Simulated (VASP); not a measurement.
Output of a VASP run:

File OSZICAR:
```
...
DAV:   6    -0.556680559819E+01    0.46132E+00   -0.93006E-01  2761   0.161E+01    0.124E+01
DAV:   7    -0.554060546224E+01    0.26200E-01   -0.25724E-01  1957   0.458E+00    0.364E+00
DAV:   8    -0.553434376537E+01    0.62617E-02   -0.38575E-02  2012   0.302E+00    0.379E-01
DAV:   9    -0.553399830700E+01    0.34546E-03   -0.35226E-03  2152   0.955E-01    0.873E-02
DAV:  10    -0.553399601022E+01    0.22968E-05   -0.12900E-04  2140   0.142E-01    0.433E-02
DAV:  11    -0.553399734751E+01   -0.13373E-05   -0.24773E-05  2052   0.678E-02    0.117E-02
DAV:  12    -0.553399604014E+01    0.13074E-05   -0.60622E-06  1997   0.399E-02    0.507E-03
DAV:  13    -0.553399612522E+01   -0.85078E-07   -0.65212E-07   986   0.640E-03
   1 F= 0.21465243E+01 E0= 0.21464821E+01  d E =0.214652E+01
       N       E                     dE             d eps       ncg     rms          rms(c)
DAV:   1    -0.102592215169E+02   -0.47252E+01   -0.11254E+02  2017   0.150E+02    0.227E+01
DAV:   2    -0.423159023109E+01    0.60276E+01   -0.16583E+01  1987   0.646E+01    0.637E+00
DAV:   3    -0.385656427629E+01    0.37503E+00   -0.10936E+00  2132   0.994E+00    0.453E+00
DAV:   4    -0.381533030507E+01    0.41234E-01   -0.55552E-02  1972   0.183E+00    0.282E+00
DAV:   5    -0.380398427058E+01    0.11346E-01   -0.65184E-03  2295   0.124E+00    0.118E+00
DAV:   6    -0.380293920421E+01    0.10451E-02   -0.45206E-03  2037   0.618E-01    0.822E-02
DAV:   7    -0.380293570928E+01    0.34949E-05   -0.35600E-04  2200   0.284E-01    0.678E-02
DAV:   8    -0.380293249153E+01    0.32177E-05   -0.31721E-05  2177   0.976E-02    0.308E-02
DAV:   9    -0.380293280620E+01   -0.31467E-06   -0.35007E-06  2017   0.210E-02
   2 F= 0.25349634E+01 E0= 0.25349254E+01  d E =0.388439E+00
       N       E                     dE             d eps       ncg     rms          rms(c)
DAV:   1    -0.799608459628E+01   -0.41932E+01   -0.57069E+01  1877   0.110E+02    0.169E+01
DAV:   2    -0.556015083956E+01    0.24359E+01   -0.55159E+00  2017   0.410E+01    0.101E+01
DAV:   3    -0.527843053709E+01    0.28172E+00   -0.52248E-01  2082   0.981E+00    0.874E+00
DAV:   4    -0.520335654777E+01    0.75074E-01   -0.90462E-02  1942   0.271E+00    0.202E+00
DAV:   5    -0.519864552203E+01    0.47110E-02   -0.59668E-03  2172   0.118E+00    0.572E-01
DAV:   6    -0.519837399738E+01    0.27152E-03   -0.22860E-03  2041   0.587E-01    0.251E-01
DAV:   7    -0.519840476849E+01   -0.30771E-04   -0.28454E-04  2102   0.176E-01    0.903E-02
DAV:   8    -0.519840362962E+01    0.11389E-05   -0.13908E-05  2082   0.532E-02    0.309E-02
DAV:   9    -0.519840467361E+01   -0.10440E-05   -0.25200E-06  1745   0.186E-02    0.127E-02
DAV:  10    -0.519840466767E+01    0.59413E-08   -0.14143E-07   941   0.367E-03
   3 F= 0.20709733E+01 E0= 0.20709277E+01  d E =-.755510E-01
       N       E                     dE             d eps       ncg     rms          rms(c)
DAV:   1    -0.518232479510E+01    0.16080E-01   -0.17352E-02  1907   0.189E+00    0.217E-01
DAV:   2    -0.518151645119E+01    0.80834E-03   -0.18579E-03  2037   0.772E-01    0.120E-01
DAV:   3    -0.518143682193E+01    0.79629E-04   -0.22608E-04  2057   0.187E-01    0.991E-02
DAV:   4    -0.518142797250E+01    0.88494E-05   -0.21888E-05  2002   0.565E-02    0.120E-02
DAV:   5    -0.518142662876E+01    0.13437E-05   -0.58662E-06  1787   0.464E-02    0.678E-03
DAV:   6    -0.518142664811E+01   -0.19354E-07   -0.74978E-07   936   0.985E-03
   4 F= 0.20707965E+01 E0= 0.20707508E+01  d E =-.757278E-01
```

File OUTCAR:
```
------------------------ aborting loop because EDIFF is reached ----------------------------------------
  FORCE on cell =-STRESS in cart. coord.  units (eV):
  Direction    XX          YY          ZZ          XY          YZ          ZX
  --------------------------------------------------------------------------------------
  Total        7.2342581      7.2342581      7.2342581      0.0000000     -0.0000000      0.0000000
  in kB      299.2568462    299.2568462    299.2568462      0.0000000     -0.0000000      0.0000000
  external PRESSURE =      -0.7431538 kB  Pullay stress =     300.0000000 kB
  volume of cell :       38.73
      direct lattice vectors                 reciprocal lattice vectors
     0.000000000  2.685407295  2.685407295    -0.186191495  0.186191495  0.186191495
     2.685407295  0.000000000  2.685407295     0.186191495 -0.186191495  0.186191495
     2.685407295  2.685407295  0.000000000     0.186191495  0.186191495 -0.186191495
  FREE ENERGIE OF THE ION-ELECTRON SYSTEM (eV)
  ---------------------------------------------------
  free  energy   TOTEN  =        -5.1814266481 eV

  energy  without entropy=       -5.1815638694  energy(sigma->0) =       -5.18147239
  enthalpy is  TOTEN    =         2.0707965378 eV   P V=        7.2522231859

 reached required accuracy - stopping structural energy minimisation
```
(Selected blocks of OUTCAR.)

POSCAR:
```
HgS
1
    0.0000000000     2.7372638443     2.7372638443
    2.7372638443     0.0000000000     2.7372638443
    2.7372638443     2.7372638443     0.0000000000
Hg S
1 1
Direct
  0.0000000000   0.0000000000   0.0000000000
  0.2500000000   0.2500000000   0.2500000000
```

Question: Reconstruct the remaining input files.

Answer: One answer among several that fit: the input of the run itself, LDA (Ceperley-Alder, Perdew-Zunger), plane waves, VASP's LDA PAW potentials (set 64).

INCAR:
```
! general
SYSTEM  = HgS
PREC    = Accurate
ENCUT   = 500
LREAL   = .FALSE.
LASPH   = .TRUE.   ! aspherical one-centre terms

! electronic loop
EDIFF   = 1E-6
NELM    = 100   ! most electronic steps
ALGO    = Normal   ! blocked Davidson
LMAXMIX = 6   ! l cut-off of mixed one-centre charges

! smearing
ISMEAR  = 1   ! Methfessel-Paxton
SIGMA   = 0.1   ! width (eV)

! ions
IBRION  = 2   ! conjugate gradients
NSW     = 40   ! most ionic steps
ISIF    = 3   ! ions, shape and volume
EDIFFG  = -0.02
PSTRESS = 300   ! kbar

! output
LWAVE   = .FALSE.
LCHARG  = .FALSE.
```

File KPOINTS:
```
Automatic mesh
0
Gamma
12 12 12
0 0 0
```

POTCAR, in this order: Hg S (LDA.64 set). Program: vasp_std.

Energy and stress use the plane-wave basis of the starting cell.

The compound is HgS in the zinc blende structure, metacinnabar; cinnabar is the stable form. This run relaxes it under an external pressure of 30 GPa. Symmetry was kept, so distortions that lower it aren't found.
